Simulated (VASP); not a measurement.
Method: PBEsol GGA, VASP's PBE PAW potentials (set 64) (plane waves; VASP). Each cell was relaxed at this level.

Without a dispersion term in the relaxation, distances and binding between the weakly bound layers, chains or molecules are unreliable, and so is what depends on them.

Task: Which of these has the most strongly unstable (imaginary) optical mode at Γ?
(A) Ga3Bi, Pm-3m (221)
(B) WO3, P4/nmm (129)
(C) Ca3Tl, Fm-3m (225)
(D) BeBr2, Ibam (72)

Result: B, WO3, P4/nmm (129). Its optical Γ-point modes are 149i (×2), 47i, 130, 245 (×2), 245 (×2), 247, 306 (×2), 317, 361 (×2), 446, 492, 599 (×2), 770, 776, 1034 cm⁻¹.
